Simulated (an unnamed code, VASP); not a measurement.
**V (V wire along [100], 5 atoms a period) in two plane-wave programs**

One calculation is typed for both programs; each brings its own data sets. How far apart do they land? Of the first pair: The structure shown is the start of the unnamed-code relaxation below; VASP solves that cell, so the two are compared at the walk's first step.

Main program and level: unnamed code; plane waves, with VASP 6.6.1 beside it; PBE.

### Step 1. Starting point

The cell holds 5 atoms: 5 V. Cell: a = 9.790 Å, b = 9.790 Å, c = 2.990 Å, α = 90.0°, β = 90.0°, γ = 90.0°. Vacuum lies along a and b. The structure's axis is c.

### Step 2. The unnamed code: relaxation, PBE

The unnamed code runs on its PAW soft_1 files.

The two programs are compared at the cell with which this relaxation starts, whose forces are those of its first step.

Input file input.yaml:

```yaml
crystal:
  lattice:
    - [9.79, 0.0, 0.0]
    - [0.0, 9.79, 0.0]
    - [0.0, 0.0, 2.99]
  atoms:
    - { symbol: V, position: [0.5, 0.5, 0.0] }
    - { symbol: V, position: [0.347293156, 0.347293156, 0.5] }
    - { symbol: V, position: [0.347293156, 0.652706844, 0.5] }
    - { symbol: V, position: [0.652706844, 0.347293156, 0.5] }
    - { symbol: V, position: [0.652706844, 0.652706844, 0.5] }
kpoints:
  mp_grid: { grid: [1, 1, 27] }
scf:
  occupations: { method: fermi_dirac, width: 0.05 }
hamiltonian:
  xc: pbe
  pseudopotentials: { kind: paw, paw: { folder: soft_1 } }
relax:
  cell: { fix: [a, b, alpha, beta, gamma] }
  max_steps: 45
  f_tol: 0.03
```

On the command line:

```bash
$ dft run input.yaml --threads 4 --pin off --max-ram 16384MiB --backend cpu --events-out ev --progress --plain --runs-dir out
```

Numbers of over 12 decimals in the logs are rounded to 6 here.

The log of the run:

```text
Engine: dft, x86_64-unknown-linux-gnu
Pseudopotentials: kind: paw
Pseudopotential: V, paw, valence charge 13, recommended cutoff 420 eV (normal), soft_1/V.paw
Functional definition: PBE
  parameter kappa = 0.804
  parameter beta = 0.066725
  exchange = pbe_x(kappa = kappa, mu = beta*pi^2/3)
  correlation = pbe_c(beta = beta)
Crystal: 5 atoms, lattice volume = 286.574 Å³
Basis set: ecut = 420 eV, 5509 PW (Γ), exchange–correlation on 144×144×40 points (8 copies of the dense FFT grid, shifted against one another)
Bands: 39, of which v1, the nominal top of the filled ones, is band 33 counted from 1 (32 counted from 0)
Symmetry: 16 space group operations
Space group: P4/mmm (ITA 123), of the structure as read, at distance tolerance 6.6e-5 Å
k-points: 14 of 27
Non-local potential: V, projectors of the file, l = 0: 3, l = 1: 2, l = 2: 3, l = 3: 1
PAW form: soft (Blöchl's): semilocal exchange-correlation on the pseudo side does not see the compensation charge
PAW one-centre angular grid: V, 590 points (default); XC on 64 Gauss nodes
Initial density: superposition of atomic densities (neutral atoms: chi_scale 0, normalization atom)
Initial wavefunctions: pseudopotential atomic-orbital guess
Functional: x = pbe(κ = 0.804, μ = 0.219515), c = pbe(β = 0.066725)
SCF iter   1: F=—  HF=-14560.020870 eV  |F-HF|=—  |Δ(HF+E_count)|=         —  Δρ=9.09e-2  dr2=9.55e1  ethr=3.10e-3  ⟨swp⟩=7.3  Hψ=2159  notcnv=0
preconditioner: auto → LDOS  [metal: Δε(μ)=0.004 eV  Ē_g=2.603 eV  σ=0.050 eV  W_gap=0.02  n_scr=38 (ndim 8)  ℏωp=11.0 eV  f_vac=0.477  D(μ)=23.26/eV (n_scr^D=246)  β→1.0]
SCF iter   2: F=—  HF=-14551.307016 eV  |F-HF|=—  |Δ(HF+E_count)|=    8.71e0  Δρ=6.76e-2  dr2=8.89e0  ethr=3.10e-3  ⟨swp⟩=5.7  Hψ=2031  notcnv=0
SCF iter   3: F=—  HF=-14550.666862 eV  |F-HF|=—  |Δ(HF+E_count)|=   6.40e-1  Δρ=3.69e-2  dr2=4.43e0  ethr=3.10e-3  ⟨swp⟩=3.9  Hψ=1491  notcnv=0  defer=1
SCF iter   4: F=—  HF=-14550.293138 eV  |F-HF|=—  |Δ(HF+E_count)|=   3.74e-1  Δρ=1.04e-2  dr2=7.59e-1  ethr=3.10e-3  ⟨swp⟩=2.3  Hψ=1027  notcnv=0
SCF iter   5: F=—  HF=-14550.296240 eV  |F-HF|=—  |Δ(HF+E_count)|=   3.10e-3  Δρ=3.81e-3  dr2=4.00e-2  ethr=1.17e-3  ⟨swp⟩=2.4  Hψ=766  notcnv=0
SCF iter   6: F=—  HF=-14550.312123 eV  |F-HF|=—  |Δ(HF+E_count)|=   1.59e-2  Δρ=1.86e-3  dr2=8.48e-3  ethr=6.15e-5  ⟨swp⟩=3.6  Hψ=979  notcnv=0
SCF iter   7: F=—  HF=-14550.313408 eV  |F-HF|=—  |Δ(HF+E_count)|=   1.29e-3  Δρ=5.27e-4  dr2=1.14e-3  ethr=1.30e-5  ⟨swp⟩=2.3  Hψ=726  notcnv=0
SCF iter   8: F=—  HF=-14550.314098 eV  |F-HF|=—  |Δ(HF+E_count)|=   6.90e-4  Δρ=2.09e-4  dr2=3.17e-4  ethr=1.76e-6  ⟨swp⟩=2.4  Hψ=748  notcnv=0
SCF iter   9: F=—  HF=-14550.314219 eV  |F-HF|=—  |Δ(HF+E_count)|=   1.21e-4  Δρ=9.47e-5  dr2=2.86e-5  ethr=4.88e-7  ⟨swp⟩=2.5  Hψ=758  notcnv=0
SCF iter  10: F=—  HF=-14550.314444 eV  |F-HF|=—  |Δ(HF+E_count)|=   2.25e-4  Δρ=3.93e-5  dr2=8.77e-6  ethr=4.40e-8  ⟨swp⟩=3.2  Hψ=836  notcnv=0
SCF iter  11: F=—  HF=-14550.314449 eV  |F-HF|=—  |Δ(HF+E_count)|=   4.79e-6  Δρ=1.95e-5  dr2=1.38e-6  ethr=1.35e-8  ⟨swp⟩=2.6  Hψ=762  notcnv=0
SCF iter  12: F=—  HF=-14550.314450 eV  |F-HF|=—  |Δ(HF+E_count)|=   7.00e-7  Δρ=5.87e-6  dr2=1.31e-7  ethr=2.12e-9  ⟨swp⟩=2.3  Hψ=755  notcnv=0
SCF iter  13: F=-14550.314453 eV  HF=-14550.314453 eV  |F-HF|=8.48e-9  |Δ(HF+E_count)|=   2.78e-6  Δρ=2.39e-6  dr2=1.61e-8  ethr=1.54e-10  ⟨swp⟩=6.6  Hψ=1981  notcnv=0
SCF 1 converged in 13 iterations: F = -14550.314453 eV  dr2 = 1.61e-8
  Residual-converged pass: ⟨swp⟩=1.1  Hψ=603  notcnv=0  max |occ|·‖R‖ = 4.7e-6 eV (tolerance 6.7e-6 eV)  dr2=1.61e-8  dr2_onsite=1.76e-9  max |Δocc| = 1.4e-8
  greatest PAW one-centre occupation: 1.000 electrons in one spin orbital (limit 2), on the V atom at site 0 (counted from 0), in its partial waves of l = 0
relax step   1: F+E_penalty+E_count = -14550.31445274 eV  Δ(F+E_penalty+E_count) = +0.000e0 eV  max|allowed force component| = 1.826e0 eV/Å  Δτ_max = 0.0000 Å  P = -6.466 GPa  Ω = 286.574 Å³  fix = [a, b, alpha, beta, gamma]  reactions: a -6.254, b -6.254 GPa  (13 SCF iters, dr2 threshold 1.00e-7 eV, accepted)
[...]
relax step   4: F+E_penalty+E_count = -14552.18708662 eV  Δ(F+E_penalty+E_count) = -9.945e-2 eV  max|allowed force component| = 7.316e-2 eV/Å  Δτ_max = 0.0658 Å  P = -0.364 GPa  Ω = 276.264 Å³  energy of the carried Pulay correction = +1.312e-3 eV  fix = [a, b, alpha, beta, gamma]  reactions: a -0.363, b -0.363 GPa  (10 SCF iters, dr2 threshold 5.00e-7 eV, accepted)
[...]
relax step   5: F+E_penalty+E_count = -14552.18928751 eV  Δ(F+E_penalty+E_count) = -2.201e-3 eV  max|allowed force component| = 7.413e-3 eV/Å  Δτ_max = 0.0041 Å  P = -0.138 GPa  Ω = 275.443 Å³  energy of the carried Pulay correction = +1.419e-3 eV  fix = [a, b, alpha, beta, gamma]  reactions: a -0.162, b -0.162 GPa  (7 SCF iters, dr2 threshold 3.35e-7 eV, accepted)
[...]
relax step   6: F+E_penalty+E_count = -14552.18948130 eV  Δ(F+E_penalty+E_count) = -1.938e-4 eV  max|allowed force component| = 2.611e-3 eV/Å  Δτ_max = 0.0005 Å  P = -0.091 GPa  Ω = 274.983 Å³  energy of the carried Pulay correction = +1.478e-3 eV  fix = [a, b, alpha, beta, gamma]  reactions: a -0.132, b -0.132 GPa  (7 SCF iters, dr2 threshold 1.95e-8 eV, accepted)
[...]
relax step   7: F+E_penalty+E_count = -14552.18693174 eV  Δ(F+E_penalty+E_count) = +2.550e-3 eV  max|allowed force component| = 3.327e-3 eV/Å  Δτ_max = 0.0000 Å  P = -0.078 GPa  Ω = 274.983 Å³  fix = [a, b, alpha, beta, gamma]  reactions: a -0.118, b -0.118 GPa  stress off target by 2.76e-3 GPa on what of the cell is left free  SCF on the basis re-selected at this cell (its energy is not comparable with the rows above)  (8 SCF iters)
basis re-selected at this cell: Δ(F+E_penalty+E_count) = +2.550e-3 eV, ΔP = +0.013 GPa vs the last step (what re-selecting the basis moved, of the pressure what is left beyond the Pulay correction that the steps carried, after the strain that the cell walked since its last selection, with what the two solves' SCF thresholds leave and, on support functions, any second-order correction that the steps lacked; it is no m [...]
SCF converged after 8 iterations
Free energy (F): -14552.186932 eV
Harris-Foulkes:  -14552.186932 eV  (|F-HF|=9.09e-12)
Internal energy: -14552.073657 eV  (E = F + TS)
E sigma→0 (E₀):  -14552.130294 eV
Entropy (-TS):   -0.113275 eV (-22.655 meV/atom)
Fermi energy:    1.883797 eV
--- Per-component energies (eV) ---
  E_band       = -1688.736064
  E_kinetic    = 1475.803440
  E_local      = -23125.893769  (includes V_loc(G=0)·N_el)
  E_nonlocal   = 426.008200
  E_hartree    = 10661.872126
  E_xc         = -566.333745
  E_vxc        = -715.529027  (∫ρ·V_xc dr)
  E_paw        = -5634.841357  (= ΣΔE_a)
  E_vpaw       = -1072.874737  (= ΣTr[D̂ρ^β])
  E_aug_tail   = 0.005021  (compensation charges beyond the density's cutoff)
  E_ewald      = 2211.306427
  E_smearing   = -0.113275  (= −TS)
  E_closure    = -0.000000  (closes the sum)
  Σ components = -14552.186932   (vs F -14552.186932, Δ=0.00e0)
--- Forces (eV/Å), atoms counted from 1 ---
  atom   1  V      0.00000000     0.00000000     0.00000000
  atom   2  V     -0.00332677    -0.00332677     0.00000000
  atom   3  V     -0.00332677     0.00332677     0.00000000
  atom   4  V      0.00332677    -0.00332677    -0.00000000
  atom   5  V      0.00332677     0.00332677    -0.00000000
  max |Σ_I F_I| component: 1.30e-18 eV/Å
--- Stress (GPa, compression-positive) ---
       -0.117707       0.000000       0.000000
        0.000000      -0.117707       0.000000
        0.000000       0.000000       0.002757
  P = ⅓ Tr σ = -0.0776 GPa (-0.776 kbar)
--- Relaxed structure (6 steps of the walk, 6 accepted, 1 SCFs on fresh bases) ---
  F+E_penalty+E_count = -14552.18693174 eV   max|allowed force component| = 3.327e-3 eV/Å   (the final SCF, on the basis selected at the relaxed cell)
  cell:  # Å, volume = 274.9825 Å³
    - [9.79, 0, 0]
    - [0, 9.79, 0]
    - [0, 0, 2.869060]
  atoms:
    - { symbol: V, position: [0.5, 0.5, 0] }
    - { symbol: V, position: [0.366105, 0.366105, 0.5] }
    - { symbol: V, position: [0.366105, 0.633895, 0.5] }
    - { symbol: V, position: [0.633895, 0.366105, 0.5] }
    - { symbol: V, position: [0.633895, 0.633895, 0.5] }
```

Elapsed: 13 s, on 4 threads of AMD EPYC 9R14 (Zen 4), shared host; peak memory 0.77 GiB.

Reading the cycles: dr2 is the Hartree energy of the density residual (eV), the measure of convergence; HF is the Harris–Foulkes estimate of the energy, which meets the free energy F at convergence.

### Step 3. VASP: single point, PBE, start cell, pair 1

The same cell, functional, mesh and smearing now go to VASP, with its own data sets.

Lines of VASP's logs that name or quote its potential files are left out.

Input file INCAR:

```
SYSTEM = V
PREC = Accurate
ENCUT = 400
EDIFF = 1E-06
NELM = 120
ISMEAR = -1
SIGMA = 0.05
LREAL = .FALSE.
ALGO = Normal
GGA = PE
NBANDS = 40
LASPH = .TRUE.
LORBIT = 11
LWAVE = .FALSE.
LCHARG = .FALSE.
ISIF = 2
GGA_COMPAT = .FALSE.
KPAR = 2
```

Input file POSCAR:

```
V
1.0
    9.7900000000      0.0000000000      0.0000000000
    0.0000000000      9.7900000000      0.0000000000
    0.0000000000      0.0000000000      2.9900000000
V
5
Direct
    0.5000000000      0.5000000000      0.0000000000
    0.3472931563      0.3472931563      0.5000000000
    0.3472931563      0.6527068437      0.5000000000
    0.6527068437      0.3472931563      0.5000000000
    0.6527068437      0.6527068437      0.5000000000
```

Input file KPOINTS:

```
Automatic mesh
0
Gamma
1 1 27
0 0 0
```

Potentials, in the order of the species: V_sv (PBE family, release 64).

On the command line:

```bash
$ mpirun -np 2 vasp_std
```

The log of the run:

```text
[banner, memory and clock lines left out]
running    2 mpi-ranks, on    1 nodes
 distrk:  each k-point on    1 cores,    2 groups
 distr:  one band on    1 cores,    1 groups

 POSCAR found type information on POSCAR V
 POSCAR found :  1 types and       5 ions
 LDA part: xc-table for (Slater+PW92), standard interpolation
 POSCAR, INCAR and KPOINTS ok, starting setup
 FFT: planning ... GRIDC
 FFT: planning ... GRID_SOFT
 FFT: planning ... GRID
 WAVECAR not read
 entering main loop
       N       E                     dE             d eps       ncg     rms          rms(c)
DAV:   1     0.570853514597E+03    0.57085E+03   -0.37517E+04  1704   0.117E+03
DAV:   2    -0.172503699418E+02   -0.58810E+03   -0.57796E+03  1168   0.429E+02
DAV:   3    -0.422662587715E+02   -0.25016E+02   -0.24049E+02  1576   0.846E+01
DAV:   4    -0.433093503994E+02   -0.10431E+01   -0.98333E+00  1520   0.127E+01
DAV:   5    -0.433791977105E+02   -0.69847E-01   -0.67881E-01  1616   0.231E+00    0.275E+01
DAV:   6    -0.509119035720E+02   -0.75327E+01   -0.30648E+02  1512   0.819E+01    0.277E+01
DAV:   7    -0.339574746905E+02    0.16954E+02   -0.90148E+01  1480   0.427E+01    0.589E+00
DAV:   8    -0.333281645078E+02    0.62931E+00   -0.69793E+00  1472   0.114E+01    0.216E+00
DAV:   9    -0.334424392060E+02   -0.11427E+00   -0.31298E+00  1544   0.912E+00    0.545E+00
DAV:  10    -0.332515860943E+02    0.19085E+00   -0.18009E+00  1552   0.744E+00    0.851E-01
DAV:  11    -0.332729372134E+02   -0.21351E-01   -0.16343E-01  1560   0.237E+00    0.138E+00
DAV:  12    -0.332581716673E+02    0.14766E-01   -0.18623E-01  1568   0.206E+00    0.328E-01
DAV:  13    -0.332617857892E+02   -0.36141E-02   -0.28031E-02  1552   0.892E-01    0.270E-01
DAV:  14    -0.332646190116E+02   -0.28332E-02   -0.12308E-02  1528   0.533E-01    0.133E-01
DAV:  15    -0.332660016662E+02   -0.13827E-02   -0.68060E-03  1560   0.400E-01    0.156E-01
DAV:  16    -0.332661901419E+02   -0.18848E-03   -0.23111E-03  1544   0.219E-01    0.140E-02
DAV:  17    -0.332663856778E+02   -0.19554E-03   -0.37032E-04  1632   0.971E-02    0.673E-02
DAV:  18    -0.332663734099E+02    0.12268E-04   -0.26765E-04  1552   0.904E-02    0.845E-03
DAV:  19    -0.332663808755E+02   -0.74655E-05   -0.17054E-05  1312   0.153E-02    0.191E-03
DAV:  20    -0.332663819204E+02   -0.10450E-05   -0.31859E-06  1096   0.107E-02    0.419E-03
DAV:  21    -0.332663817871E+02    0.13330E-06   -0.60388E-07   808   0.539E-03
   1 F= -.33266382E+02 E0= -.33201926E+02  d E =-.128911E+00
```

(Continued in part 2 of 2.)

[Lines on the potential files, build, host, timing and source positions are cut from VASP's logs without a mark.]

[Logs are printed without paths, hosts, clocks, repeated set-up lines and the standing remarks that a program may print on its own settings, such as how far it seeks lower states.]

[Hosts, paths, dates, database ids (printed as entryN), source tags and the programs' standing remarks are cut or masked in the printed files.]

[VASP runs that did not converge can be left out without a line of their own.]
